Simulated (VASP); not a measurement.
# Zr3TiO8 (P-42m) in VASP: single point with PBEsol

Aim: the single point of Zr3TiO8 with PBEsol.

Program: VASP 6.6.1. These are calculated values, not measurements. Logs are shortened: lines on timing, memory, paths and dates and some standing lists are left out, and cuts for length are marked.

### 1 The cell of the first run

Symmetry: P-42m, No. 111, tetragonal system. Conventional cell: a = 5.062 Å, b = 5.062 Å, c = 5.203 Å, α = 90.00°, β = 90.00°, γ = 90.00°. Within 2.7 Å of Ti (site symmetry -42m) lie 8 O at 2.06 to 2.38 Å. Zr (site symmetry -42m) has 8 O at 2.06 to 2.38 Å within 2.7 Å. Within 2.7 Å of Zr (site symmetry 222) lie 8 O at 2.06 to 2.38 Å. O (site symmetry m) has 1 Ti at 2.06 Å and 3 Zr at 2.06 to 2.38 Å and 6 O at 2.59 to 2.60 Å within 2.7 Å. O (site symmetry m) has 3 Zr at 2.06 to 2.38 Å and 1 Ti at 2.38 Å and 6 O at 2.59 to 2.60 Å within 2.7 Å.

### 2 Single point, PBEsol

Input file INCAR:

```
SYSTEM = Zr3TiO8
PREC = Accurate
ENCUT = 600
EDIFF = 1E-6
ISMEAR = 0
SIGMA = 0.1
LREAL = .False.
LASPH = .True.
NELM = 120
ALGO = Normal
ISIF = 2
LWAVE = .False.
LCHARG = .False.
GGA = PS
NBANDS = 60
GGA_COMPAT = .False.
```

Input file KPOINTS:

```
Automatic mesh
0
Gamma
  4 4 4
  0 0 0
```

Input file POSCAR:

```
Zr3TiO8
1.0
    3.5793674460      3.5793674460      0.0000000000
   -3.5793674460      3.5793674460      0.0000000000
    0.0000000000      0.0000000000      5.2028923773
Ti Zr O
1 3 8
Direct
    0.0000000000      0.5000000000      0.5000000000
    0.5000000000      0.0000000000      0.5000000000
    0.0000000000      0.0000000000      0.0000000000
    0.5000000000      0.5000000000      0.0000000000
    0.2500000000      0.2500000000      0.6972078800
    0.7500000000      0.7500000000      0.6972078800
    0.2500000000      0.7500000000      0.8027921200
    0.7500000000      0.2500000000      0.8027921200
    0.2500000000      0.7500000000      0.3027921200
    0.7500000000      0.2500000000      0.3027921200
    0.2500000000      0.2500000000      0.1972078800
    0.7500000000      0.7500000000      0.1972078800
```

Potentials or basis: VASP PAW PBE potentials, release 64 (Ti_sv, Zr_sv, O).

Started as:

```sh
cat potpaw_PBE.64/Ti_sv/POTCAR potpaw_PBE.64/Zr_sv/POTCAR potpaw_PBE.64/O/POTCAR > POTCAR
mpirun -np 1 vasp_std > vasp.out
```

OUTCAR:

```text
SYSTEM = Zr3TiO8
   PREC = Accurate
   ENCUT = 600
   EDIFF = 1E-6
   ISMEAR = 0
   LREAL = .False.
   LASPH = .True.
   NELM = 120
   ISIF = 2
   GGA = PS

 ion  position               nearest neighbor table
   1  0.000  0.500  0.500-   5 2.06   6 2.06   9 2.06  10 2.06   7 2.38   8 2.38  11 2.38  12 2.38

   2  0.500  0.000  0.500-   5 2.06   6 2.06   9 2.06  10 2.06   7 2.38   8 2.38  11 2.38  12 2.38
                             3 3.63   4 3.63   3 3.63   4 3.63   4 3.63   4 3.63   3 3.63   3 3.63
   3  0.000  0.000  0.000-   7 2.06   8 2.06  11 2.06  12 2.06   9 2.38  10 2.38   5 2.38   6 2.38
                             4 3.58   4 3.58   4 3.58   4 3.58   2 3.63   2 3.63   2 3.63   2 3.63
   4  0.500  0.500  0.000-   7 2.06   8 2.06  11 2.06  12 2.06   9 2.38  10 2.38   5 2.38   6 2.38
                             3 3.58   3 3.58   3 3.58   3 3.58   2 3.63   2 3.63   2 3.63   2 3.63
   5  0.250  0.250  0.697-   1 2.06   2 2.06   3 2.38   4 2.38
   6  0.750  0.750  0.697-   1 2.06   2 2.06   3 2.38   4 2.38
   7  0.250  0.750  0.803-   3 2.06   4 2.06   1 2.38   2 2.38
   8  0.750  0.250  0.803-   3 2.06   4 2.06   1 2.38   2 2.38
   9  0.250  0.750  0.303-   1 2.06   2 2.06   3 2.38   4 2.38
  10  0.750  0.250  0.303-   1 2.06   2 2.06   3 2.38   4 2.38
  11  0.250  0.250  0.197-   3 2.06   4 2.06   1 2.38   2 2.38
  12  0.750  0.750  0.197-   3 2.06   4 2.06   1 2.38   2 2.38

  LATTYP: Found a simple tetragonal cell.
 ALAT       =     5.0619899868
 C/A-ratio  =     1.0278353752

  Lattice vectors:

 A1 = (   3.5793674460,   3.5793674460,   0.0000000000)
 A2 = (  -3.5793674460,   3.5793674460,   0.0000000000)
 A3 = (   0.0000000000,   0.0000000000,   5.2028923773)

Analysis of symmetry for initial positions (statically):
=====================================================================
 Subroutine PRICEL returns:
 Original cell was already a primitive cell.

 Routine SETGRP: Setting up the symmetry group for a
 simple tetragonal supercell.

 Subroutine GETGRP returns: Found  8 space group operations
 (whereof  4 operations were pure point group operations)
 out of a pool of 16 trial point group operations.

The static configuration has the point symmetry D_2 .
 The point group associated with its full space group is D_2d.

Analysis of symmetry for dynamics (positions and initial velocities):
=====================================================================
 Subroutine PRICEL returns:
 Original cell was already a primitive cell.

 Routine SETGRP: Setting up the symmetry group for a
 simple tetragonal supercell.

 Subroutine GETGRP returns: Found  8 space group operations
 (whereof  4 operations were pure point group operations)
 out of a pool of 16 trial point group operations.

The dynamic configuration has the point symmetry D_2 .
 The point group associated with its full space group is D_2d.

 Subroutine INISYM returns: Found  8 space group operations
 (whereof  4 operations are pure point group operations),
 and found     1 'primitive' translations

----------------------------------------------------------------------------------------

                                     Primitive cell

  volume of cell :     133.3176

  direct lattice vectors                    reciprocal lattice vectors
     3.579367446  3.579367446  0.000000000     0.139689486  0.139689486  0.000000000
    -3.579367446  3.579367446  0.000000000    -0.139689486  0.139689486  0.000000000
     0.000000000  0.000000000  5.202892377     0.000000000  0.000000000  0.192200785

  length of vectors
     5.061989987  5.061989987  5.202892377     0.197550766  0.197550766  0.192200785

  position of ions in fractional coordinates (direct lattice)
     0.000000000  0.500000000  0.500000000
     0.500000000  0.000000000  0.500000000
     0.000000000  0.000000000  0.000000000
     0.500000000  0.500000000  0.000000000
     0.250000000  0.250000000  0.697207880
     0.750000000  0.750000000  0.697207880
     0.250000000  0.750000000  0.802792120
     0.750000000  0.250000000  0.802792120
     0.250000000  0.750000000  0.302792120
     0.750000000  0.250000000  0.302792120
     0.250000000  0.250000000  0.197207880
     0.750000000  0.750000000  0.197207880

  ion indices of the primitive-cell ions
   primitive index   ion index
                 1           1
                 2           2
                 3           3
                 4           4
                 5           5
                 6           6
                 7           7
                 8           8
                 9           9
                10          10
                11          11
                12          12

----------------------------------------------------------------------------------------

 KPOINTS: Automatic mesh

Automatic generation of k-mesh.
 Grid dimensions read from file:
 generate k-points for:    4    4    4

 Generating k-lattice:

  Cartesian coordinates                     Fractional coordinates (reciprocal lattice)
     0.034922372  0.034922372  0.000000000     0.250000000  0.000000000  0.000000000
    -0.034922372  0.034922372  0.000000000     0.000000000  0.250000000  0.000000000
     0.000000000  0.000000000  0.048050196     0.000000000  0.000000000  0.250000000

  Length of vectors
     0.049387692  0.049387692  0.048050196

  Shift w.r.t. Gamma in fractional coordinates (k-lattice)
     0.000000000  0.000000000  0.000000000

 Subroutine IBZKPT returns following result:
 ===========================================

 Found     18 irreducible k-points:

 Following reciprocal coordinates:
            Coordinates               Weight
  0.000000  0.000000  0.000000      1.000000
  0.250000  0.000000  0.000000      4.000000
  0.500000  0.000000  0.000000      2.000000
  0.250000  0.250000  0.000000      4.000000
  0.500000  0.250000  0.000000      4.000000
  0.500000  0.500000  0.000000      1.000000
[... 10 lines left out ...]
  0.500000  0.250000  0.500000      4.000000
  0.500000  0.500000  0.500000      1.000000
   k-points           NKPTS =     18   k-points in BZ     NKDIM =     18   number of bands    NBANDS=     60
   number of dos      NEDOS =    301   number of ions     NIONS =     12
   total plane-waves  NPLWV =  67200
   dimension x,y,z NGX =    40 NGY =   40 NGZ =   42
   dimension x,y,z NGXF=    80 NGYF=   80 NGZF=   84
   ions per type =               1   3   8
   NGX,Y,Z   is equivalent  to a cutoff of  13.14, 13.14, 13.42 a.u.
   NGXF,Y,Z  is equivalent  to a cutoff of  26.27, 26.27, 26.84 a.u.
 SYSTEM =  Zr3TiO8
   PREC   = accura    normal or accurate (medium, high low for compatibility)
   ISTART =      0    job   : 0-new  1-cont  2-samecut
   ICHARG =      2    charge: 1-file 2-atom 10-const
   ISPIN  =      1    spin polarized calculation?
   LNONCOLLINEAR =      F non collinear calculations
   LSORBIT =      F    spin-orbit coupling
   LASPH  =      T    aspherical Exc in radial PAW
   ENCUT  =  600.0 eV  44.10 Ry    6.64 a.u.  10.11 10.11 10.39*2*pi/ulx,y,z
   NELM   =    120;   NELMIN=  2; NELMDL= -5     # of ELM steps
   EDIFF  = 0.1E-05   stopping-criterion for ELM
   LREAL  =      F    real-space projection
   EDIFFG = 0.1E-04   stopping-criterion for IOM
   NSW    =      0    number of steps for IOM
   IBRION =     -1    ionic relax: 0-MD 1-quasi-New 2-CG
   NFREE  =      0    steps in history (QN), initial steepest desc. (CG)
   ISIF   =      2    stress and relaxation
   ISYM   =      2    0-nonsym 1-usesym 2-fastsym
   POTIM  = 0.5000    time-step for ionic-motion
   TEBEG  =    0.0;   TEEND  =   0.0 temperature during run
   PSTRESS=    0.0 pullay stress
   NELECT =      96.0000    total number of electrons
   NUPDOWN=      -1.0000    fix difference up-down
   EMIN   =  10.00;   EMAX   =-10.00  energy-range for DOS
   EFERMI =   0.00;   METHOD = LEGACY
   ISMEAR =     0;   SIGMA  =   0.10  broadening in eV -4-tet -1-fermi 0-gaus
   EFERMI_NEDOS =   21; number of points for ismear=-14 and -15
   IALGO  =     38    algorithm
   IMIX   =      4    mixing-type and parameters
     AMIX     =   0.40;   BMIX     =  1.00
     AMIX_MAG =   1.60;   BMIX_MAG =  1.00
  volume/ion in A,a.u.               =      11.11        74.97
  Fermi-wavevector in a.u.,A,eV,Ry     =   1.467358  2.772905 29.295244  2.153140
  Thomas-Fermi vector in A             =   2.582985
   LORBIT       =      0    0 simple, 1 ext, 2 COOP (PROOUT), +10 PAW based schemes
   GGA     = PS    functional components
   LHFCALC =     F    Hartree Fock is set to
   AEXX    =    0.0000 exact exchange contribution
   IVDW    =     0    specifies the selected vdW correction
   LEPSILON=     F    determine dielectric tensor
   LRPA    =     F    only Hartree local field effects (RPA)
 non-spin polarized calculation
 Gauss-broadening in eV      SIGMA  =   0.10
  energy-cutoff  :      600.00
  volume of cell :      133.32
 maximum number of plane-waves:      4481
   NGX = 21   NGY = 21   NGZ = 21

 number of electron      96.0000035 magnetization

 Free energy of the ion-electron system (eV)
  ---------------------------------------------------
  ext. energy  EPLUGINS =         0.00000000
  ---------------------------------------------------
  free energy    TOTEN  =      -116.97359716 eV

  energy without entropy =     -116.97359716  energy(sigma->0) =     -116.97359716

 E-fermi :   6.3867     XC(G=0): -11.8602

 val. band max:        5.8145931563   @ k =   0.0000   0.0000   0.5000
 cond. band min:       8.0235138606   @ k =   0.5000   0.5000   0.5000
 fundamental gap:      2.2089207043
 Fermi energy:         6.3867498829

 k-point     1 :       0.0000    0.0000    0.0000
  band No.  band energies     occupation
      1     -51.1453      2.00000
      2     -41.4062      2.00000
      3     -41.3630      2.00000
      4     -41.3397      2.00000
      5     -27.4294      2.00000
      6     -27.3928      2.00000
[... 1123 lines left out ...]
     59      11.0359      0.00000
     60      12.4076      0.00000

------------------------ aborting loop because EDIFF is reached ----------------------------------------

  FORCE on cell =-STRESS in cart. coord.  units (eV):
  Direction    XX          YY          ZZ          XY          YZ          ZX
  --------------------------------------------------------------------------------------
  -------------------------------------------------------------------------------------
  Total       -6.2731868     -6.2731868     -5.8559919      0.0000000      0.0000000      0.0000000
  in kB      -75.3895925    -75.3895925    -70.3758481      0.0000000      0.0000000      0.0000000
  external PRESSURE =     -73.7183444 kB  Pullay stress =       0.0000000 kB

 VOLUME and BASIS-vectors are now :
 -----------------------------------------------------------------------------
  energy-cutoff  :      600.00
  volume of cell :      133.32
      direct lattice vectors                 reciprocal lattice vectors
     3.579367446  3.579367446  0.000000000     0.139689486  0.139689486  0.000000000
    -3.579367446  3.579367446  0.000000000    -0.139689486  0.139689486  0.000000000
     0.000000000  0.000000000  5.202892377     0.000000000  0.000000000  0.192200785

 POSITION                                       TOTAL-FORCE (eV/Angst)
 -----------------------------------------------------------------------------------
     -1.78968      1.78968      2.60145        -0.000000      0.000000      0.000000
      1.78968      1.78968      2.60145        -0.000000      0.000000      0.000000
      0.00000      0.00000      0.00000        -0.000000      0.000000      0.000000
      0.00000      3.57937      0.00000        -0.000000     -0.000000      0.000000
      0.00000      1.78968      3.62750        -1.538815      0.000000     -0.711733
      0.00000      5.36905      3.62750         1.538815      0.000000     -0.711733
     -1.78968      3.57937      4.17684        -0.000000     -0.086620     -0.292575
      1.78968      3.57937      4.17684        -0.000000      0.086620     -0.292575
     -1.78968      3.57937      1.57539        -0.000000     -1.538815      0.711733
      1.78968      3.57937      1.57539        -0.000000      1.538815      0.711733
      0.00000      1.78968      1.02605        -0.086620      0.000000      0.292575
      0.00000      5.36905      1.02605         0.086620      0.000000      0.292575
 -----------------------------------------------------------------------------------
    total drift:                               -0.000000      0.000000     -0.000000

  FREE ENERGIE OF THE ION-ELECTRON SYSTEM (eV)
  ---------------------------------------------------
  free  energy   TOTEN  =      -116.9735971637 eV

  energy  without entropy=     -116.9735971637  energy(sigma->0) =     -116.97359716
```

Run time: 4.3 min. Hardware: 1 thread of Oxide Virtual Turin-like, shared host; peak memory 0.29 GiB.

Results:

```yaml
Free_energy: -116.9736 eV
Pressure: -7.4 GPa
Largest_force: 1.695 eV/Å
Band_gap_on_the_k_mesh: 2.21 eV (least direct gap 2.39 eV)
```

Forces on the atoms (eV/Å):
```
Ti   0.000  0.000  0.000
Zr   0.000  0.000  0.000
Zr   0.000  0.000  0.000
Zr   0.000  0.000  0.000
O   -1.539  0.000 -0.712
O    1.539  0.000 -0.712
O    0.000 -0.087 -0.293
O    0.000  0.087 -0.293
O    0.000 -1.539  0.712
O    0.000  1.539  0.712
O   -0.087  0.000  0.293
O    0.087  0.000  0.293
```

Stress tensor (GPa, compression positive):
```
-7.54  0.00  0.00
 0.00 -7.54  0.00
 0.00  0.00 -7.04
```

Caveat: the cell stands under tension; the PAW data sets were made with another functional, which shifts forces and pressure a little.
